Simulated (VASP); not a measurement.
# CoAsPtS2 (Cc) in VASP: notebook

The runs below take CoAsPtS2 through single point, with r2SCAN.

Everything below comes from runs of VASP 6.6.1. Logs are shortened: lines on timing, memory, paths and dates and some standing lists are left out, and cuts for length are marked.

## 1. Starting point

The structure is monoclinic, space group Cc (No. 9). The conventional cell has a = 3.782 Å, b = 15.984 Å, c = 5.892 Å, α = 90.00°, β = 90.00°, γ = 90.00°. Pt (site symmetry 1) has 3 As at 2.39 to 2.48 Å and 3 S at 2.50 to 2.57 Å as nearest neighbours. Co (site symmetry 1) has 4 S at 2.16 to 2.44 Å as nearest neighbours. As (site symmetry 1) has 1 S at 2.23 Å and 3 Pt at 2.39 to 2.48 Å as nearest neighbours. Around S (site symmetry 1) lie 2 Co at 2.16 to 2.44 Å. Around S (site symmetry 1) lie 1 As at 2.23 Å and 2 Co at 2.27 to 2.28 Å.

The cell was built by a generator and needn't be a form met in nature.

## 2. Single point, r2SCAN

File POSCAR:

```
CoAsPtS2
1.0
    3.7815366600      0.0000000000      0.0000000000
    1.8907678200     -7.9919692700      0.0000000000
    0.0000000000      0.0000000000     -5.8917872100
Pt Co As S
2 2 2 4
Direct
    0.2330000000      0.6400000000      0.7500000000
    0.8730000000      0.3600000000      0.2500000000
    0.5060000000      0.0920000000      0.7510000000
    0.5980000000      0.9080000000      0.2510000000
    0.2820000000      0.5400000000      0.1330000000
    0.8220000000      0.4600000000      0.6330000000
    0.4660000000      0.1680000000      0.3500000000
    0.6340000000      0.8320000000      0.8500000000
    0.1660000000      0.7680000000      0.3500000000
    0.9340000000      0.2320000000      0.8500000000
```

File INCAR.step1:

```
ALGO     = Normal         # electronic algorithm
EDIFF    = 1E-4           # SCF threshold, eV
ENCUT    = 520            # plane-wave cutoff, eV
GGA      = PE             # functional
ISMEAR   = -1             # smearing method
LASPH    = T              # aspherical terms in the spheres
LCHARG   = F              # write CHGCAR
LREAL    = F              # projectors in reciprocal space
LWAVE    = T              # write WAVECAR
NBANDS   = 47             # bands
NELM     = 60             # most SCF steps
PREC     = Accurate       # precision mode
SIGMA    = 0.1            # smearing width, eV
```

File INCAR.step2:

```
ALGO     = Normal         # electronic algorithm
EDIFF    = 1E-6           # SCF threshold, eV
ENCUT    = 520            # plane-wave cutoff, eV
ISIF     = 2              # what is computed and relaxed
ISMEAR   = -1             # smearing method
ISTART   = 1            
LASPH    = T              # aspherical terms in the spheres
LCHARG   = T              # write CHGCAR
LELF     = T              # ELF
LMIXTAU  = T            
LREAL    = F              # projectors in reciprocal space
LVHAR    = T            
LWAVE    = F              # write WAVECAR
METAGGA  = R2SCAN         # meta-GGA
NBANDS   = 47             # bands
NELM     = 60             # most SCF steps
PREC     = Accurate       # precision mode
SIGMA    = 0.1            # smearing width, eV
```

File KPOINTS:

```
k-points
0
Gamma
  5 5 3
```

Potentials or basis: VASP PAW PBE potentials, release 64 (Pt, Co, As, S).

Command:

```sh
> cat potpaw_PBE.64/Pt/POTCAR potpaw_PBE.64/Co/POTCAR potpaw_PBE.64/As/POTCAR potpaw_PBE.64/S/POTCAR > POTCAR
> cp INCAR.step1 INCAR
> mpirun -np 1 vasp_std > vasp.out
> cp INCAR.step2 INCAR
> mpirun -np 1 vasp_std > vasp.out
```

OUTCAR:

```text
EDIFF = 1E-6
   ENCUT = 520
   ISIF = 2
   ISMEAR = -1
   ISTART = 1
   LASPH = T
   LREAL = F
   METAGGA = R2SCAN
   NELM = 60
   PREC = Accurate

 ion  position               nearest neighbor table
   1  0.233  0.640  0.750-   5 2.39   6 2.47   6 2.48   8 2.50   8 2.51   9 2.57
   2  0.873  0.360  0.250-   6 2.39   5 2.47   5 2.48   7 2.50   7 2.51  10 2.57
   3  0.506  0.092  0.751-   8 2.16  10 2.27  10 2.28   7 2.44
   4  0.598  0.908  0.251-   7 2.16   9 2.27   9 2.28   8 2.44
   5  0.282  0.540  0.133-   9 2.23   1 2.39   2 2.47   2 2.48
   6  0.822  0.460  0.633-  10 2.23   2 2.39   1 2.47   1 2.48
   7  0.466  0.168  0.350-   4 2.16   3 2.44   2 2.50   2 2.51
   8  0.634  0.832  0.850-   3 2.16   4 2.44   1 2.50   1 2.51
   9  0.166  0.768  0.350-   5 2.23   4 2.27   4 2.28   1 2.57
  10  0.934  0.232  0.850-   6 2.23   3 2.27   3 2.28   2 2.57

  LATTYP: Found a base centered orthorhombic cell.
 ALAT       =     3.7815366600
 B/A-ratio  =     4.2268368595
 C/A-ratio  =     1.5580404845

  Lattice vectors:

 A1 = (   1.8907688400,   7.9919692700,   0.0000000000)
 A2 = (   1.8907678200,  -7.9919692700,   0.0000000000)
 A3 = (   0.0000000000,   0.0000000000,  -5.8917872100)

Analysis of symmetry for initial positions (statically):
=====================================================================
 Subroutine PRICEL returns:
 Original cell was already a primitive cell.

 Routine SETGRP: Setting up the symmetry group for a
 base centered orthorhombic supercell.

 Subroutine GETGRP returns: Found  2 space group operations
 (whereof  1 operations were pure point group operations)
 out of a pool of  8 trial point group operations.

The static configuration has the point symmetry C_1 .
 The point group associated with its full space group is C_1h.

Analysis of symmetry for dynamics (positions and initial velocities):
=====================================================================
 Subroutine PRICEL returns:
 Original cell was already a primitive cell.

 Routine SETGRP: Setting up the symmetry group for a
 base centered orthorhombic supercell.

 Subroutine GETGRP returns: Found  2 space group operations
 (whereof  1 operations were pure point group operations)
 out of a pool of  8 trial point group operations.

The dynamic configuration has the point symmetry C_1 .
 The point group associated with its full space group is C_1h.

 Subroutine INISYM returns: Found  2 space group operations
 (whereof  1 operations are pure point group operations),
 and found     1 'primitive' translations

----------------------------------------------------------------------------------------

                                     Primitive cell

  volume of cell :     178.0611

  direct lattice vectors                    reciprocal lattice vectors
     3.781536660  0.000000000  0.000000000     0.264442762  0.062562786  0.000000000
     1.890767820 -7.991969270  0.000000000     0.000000000 -0.125125606  0.000000000
     0.000000000  0.000000000 -5.891787210     0.000000000  0.000000000 -0.169727786

  length of vectors
     3.781536660  8.212586423  5.891787210     0.271742666  0.125125606  0.169727786

  position of ions in fractional coordinates (direct lattice)
     0.233000000  0.640000000  0.750000000
     0.873000000  0.360000000  0.250000000
     0.506000000  0.092000000  0.751000000
     0.598000000  0.908000000  0.251000000
     0.282000000  0.540000000  0.133000000
     0.822000000  0.460000000  0.633000000
     0.466000000  0.168000000  0.350000000
     0.634000000  0.832000000  0.850000000
     0.166000000  0.768000000  0.350000000
     0.934000000  0.232000000  0.850000000

  ion indices of the primitive-cell ions
   primitive index   ion index
                 1           1
                 2           2
                 3           3
                 4           4
                 5           5
                 6           6
                 7           7
                 8           8
                 9           9
                10          10

----------------------------------------------------------------------------------------

 KPOINTS: k-points

Automatic generation of k-mesh.
 Grid dimensions read from file:
 generate k-points for:    5    5    3

 Generating k-lattice:

  Cartesian coordinates                     Fractional coordinates (reciprocal lattice)
     0.052888552  0.012512557  0.000000000     0.200000000 -0.000000000  0.000000000
     0.000000000 -0.025025121  0.000000000     0.000000000  0.200000000  0.000000000
     0.000000000  0.000000000 -0.056575929     0.000000000  0.000000000  0.333333333

  Length of vectors
     0.054348533  0.025025121  0.056575929

  Shift w.r.t. Gamma in fractional coordinates (k-lattice)
     0.000000000  0.000000000  0.000000000

 Subroutine IBZKPT returns following result:
 ===========================================

 Found     24 irreducible k-points:

 Following reciprocal coordinates:
            Coordinates               Weight
  0.000000  0.000000  0.000000      1.000000
  0.200000 -0.000000  0.000000      4.000000
  0.400000  0.000000  0.000000      4.000000
  0.000000  0.200000  0.000000      2.000000
  0.400000  0.200000  0.000000      2.000000
 -0.400000  0.200000  0.000000      4.000000
[... 16 lines left out ...]
 -0.200000  0.400000  0.333333      2.000000
  0.200000 -0.400000  0.333333      2.000000
   k-points           NKPTS =     24   k-points in BZ     NKDIM =     24   number of bands    NBANDS=     47
   number of dos      NEDOS =    301   number of ions     NIONS =     10
   total plane-waves  NPLWV =  86016
   dimension x,y,z NGX =    28 NGY =   64 NGZ =   48
   dimension x,y,z NGXF=    56 NGYF=  128 NGZF=   96
   ions per type =               2   2   2   4
   NGX,Y,Z   is equivalent  to a cutoff of  12.31, 12.96, 13.54 a.u.
   NGXF,Y,Z  is equivalent  to a cutoff of  24.62, 25.91, 27.09 a.u.
 SYSTEM =  unknown system
   PREC   = accura    normal or accurate (medium, high low for compatibility)
   ISTART =      1    job   : 0-new  1-cont  2-samecut
   ICHARG =      0    charge: 1-file 2-atom 10-const
   ISPIN  =      1    spin polarized calculation?
   LNONCOLLINEAR =      F non collinear calculations
   LSORBIT =      F    spin-orbit coupling
   LASPH  =      T    aspherical Exc in radial PAW
   ENCUT  =  520.0 eV  38.22 Ry    6.18 a.u.   7.03 15.27 10.95*2*pi/ulx,y,z
   NELM   =     60;   NELMIN=  2; NELMDL=  0     # of ELM steps
   EDIFF  = 0.1E-05   stopping-criterion for ELM
   LREAL  =      F    real-space projection
   EDIFFG = 0.1E-04   stopping-criterion for IOM
   NSW    =      0    number of steps for IOM
   IBRION =     -1    ionic relax: 0-MD 1-quasi-New 2-CG
   NFREE  =      0    steps in history (QN), initial steepest desc. (CG)
   ISIF   =      2    stress and relaxation
   ISYM   =      2    0-nonsym 1-usesym 2-fastsym
   POTIM  = 0.5000    time-step for ionic-motion
   TEBEG  =    0.0;   TEEND  =   0.0 temperature during run
   PSTRESS=    0.0 pullay stress
   NELECT =      72.0000    total number of electrons
   NUPDOWN=      -1.0000    fix difference up-down
   EMIN   =  10.00;   EMAX   =-10.00  energy-range for DOS
   EFERMI =   0.00;   METHOD = LEGACY
   ISMEAR =    -1;   SIGMA  =   0.10  broadening in eV -4-tet -1-fermi 0-gaus
   EFERMI_NEDOS =   21; number of points for ismear=-14 and -15
   IALGO  =     38    algorithm
   IMIX   =      4    mixing-type and parameters
     AMIX     =   0.40;   BMIX     =  1.00
     AMIX_MAG =   1.60;   BMIX_MAG =  1.00
  volume/ion in A,a.u.               =      17.81       120.16
  Fermi-wavevector in a.u.,A,eV,Ry     =   1.210587  2.287677 19.939616  1.465520
  Thomas-Fermi vector in A             =   2.346129
   LORBIT       =      0    0 simple, 1 ext, 2 COOP (PROOUT), +10 PAW based schemes
   METAGGA = R2SCAN    functional components
   LHFCALC =     F    Hartree Fock is set to
   AEXX    =    0.0000 exact exchange contribution
   IVDW    =     0    specifies the selected vdW correction
   LEPSILON=     F    determine dielectric tensor
   LRPA    =     F    only Hartree local field effects (RPA)
 non-spin polarized calculation
  energy-cutoff  :      520.00
  volume of cell :      178.06
 maximum number of plane-waves:      4811
   NGX = 15   NGY = 31   NGZ = 21

 number of electron      72.0000001 magnetization

 Free energy of the ion-electron system (eV)
  ---------------------------------------------------
  ext. energy  EPLUGINS =         0.00000000
  ---------------------------------------------------
  free energy    TOTEN  =      -193.83730320 eV

  energy without entropy =     -193.58954548  energy(sigma->0) =     -193.71342434

 E-fermi :   6.8365     XC(G=0): -11.3860

 val. band max:        6.8332337862   @ k =  -0.4000  -0.2000   0.3333
 cond. band min:       6.8371097065   @ k =   0.0000   0.0000   0.0000
 fundamental gap:      0.0038759203
 Fermi energy:         6.8365356010

 k-point     1 :       0.0000    0.0000    0.0000
  band No.  band energies     occupation
      1      -9.4771      2.00000
      2      -8.7586      2.00000
      3      -7.4554      2.00000
      4      -7.3030      2.00000
      5      -5.5075      2.00000
      6      -4.8909      2.00000
[... 39 lines left out ...]
     46      11.0094      0.00000
     47      11.5378      0.00000

 k-point     2 :       0.2000   -0.0000    0.0000
  band No.  band energies     occupation
      1      -9.2518      2.00000
      2      -8.6919      2.00000
      3      -7.3651      2.00000
      4      -7.2898      2.00000
      5      -5.3110      2.00000
      6      -4.8164      2.00000
[... 1092 lines left out ...]
 k-point    24 :       0.2000   -0.4000    0.3333
  band No.  band energies     occupation
      1      -8.9239      2.00000
      2      -8.7117      2.00000
      3      -7.5572      2.00000
      4      -7.4360      2.00000
      5      -5.2503      2.00000
      6      -5.1068      2.00000
[... 39 lines left out ...]
     46      12.3517      0.00000
     47      12.6710      0.00000

------------------------ aborting loop because EDIFF is reached ----------------------------------------

  FORCE on cell =-STRESS in cart. coord.  units (eV):
  Direction    XX          YY          ZZ          XY          YZ          ZX
  --------------------------------------------------------------------------------------
  -------------------------------------------------------------------------------------
  Total       -7.7673146     -2.6394067     -6.4507302     -0.0000002      0.0000000      0.0148329
  in kB      -69.8895598    -23.7491311    -58.0430580     -0.0000015      0.0000000      0.1334653
  external PRESSURE =     -50.5605830 kB  Pullay stress =       0.0000000 kB

 VOLUME and BASIS-vectors are now :
 -----------------------------------------------------------------------------
  energy-cutoff  :      520.00
  volume of cell :      178.06
      direct lattice vectors                 reciprocal lattice vectors
     3.781536660  0.000000000  0.000000000     0.264442762  0.062562786  0.000000000
     1.890767820 -7.991969270  0.000000000     0.000000000 -0.125125606  0.000000000
     0.000000000  0.000000000 -5.891787210     0.000000000  0.000000000 -0.169727786

 POSITION                                       TOTAL-FORCE (eV/Angst)
 -----------------------------------------------------------------------------------
      2.09119     -5.11486     -4.41884        -0.088913     -0.400204      0.796968
      3.98196     -2.87711     -1.47295        -0.088913      0.400204      0.796968
      2.08741     -0.73526     -4.42473        -0.042328     -0.663489      0.772328
      3.97818     -7.25671     -1.47884        -0.042328      0.663489      0.772328
      2.08741     -4.31566     -0.78361         0.036649      0.862784     -0.120621
      3.97818     -3.67631     -3.72950         0.036648     -0.862784     -0.120621
      2.07985     -1.34265     -2.06213         0.058811      0.751697     -1.172778
      3.97061     -6.64932     -5.00802         0.058811     -0.751697     -1.172778
      2.07984     -6.13783     -2.06213         0.035782     -1.475338     -0.275896
      3.97061     -1.85414     -5.00802         0.035782      1.475338     -0.275896
 -----------------------------------------------------------------------------------
    total drift:                                0.000202      0.000033      0.000121

  FREE ENERGIE OF THE ION-ELECTRON SYSTEM (eV)
  ---------------------------------------------------
  free  energy   TOTEN  =      -193.8373031984 eV

  energy  without entropy=     -193.5895454818  energy(sigma->0) =     -193.71342434
```

Run time: 6.6 min. Hardware: 1 thread of Intel Xeon 6975P-C (Granite Rapids), shared host; peak memory 0.43 GiB.

What came out:

```yaml
Free_energy: -193.8373 eV
Pressure: -5.1 GPa
Largest_force: 1.501 eV/Å
Band_gap_on_the_k_mesh: none (metal or under the smearing width)
```

Forces on the atoms (eV/Å):
```
Pt  -0.089 -0.400  0.797
Pt  -0.089  0.400  0.797
Co  -0.042 -0.663  0.772
Co  -0.042  0.663  0.772
As   0.037  0.863 -0.121
As   0.037 -0.863 -0.121
S    0.059  0.752 -1.173
S    0.059 -0.752 -1.173
S    0.036 -1.475 -0.276
S    0.036  1.475 -0.276
```

Caveat: the PAW data sets were made with another functional, which shifts forces and pressure a little; the run has no spin polarisation. With open d or f shells a metallic result of r2SCAN can be an artefact of self-interaction; +U or a hybrid may open a gap.

[end of part 1 of 2]
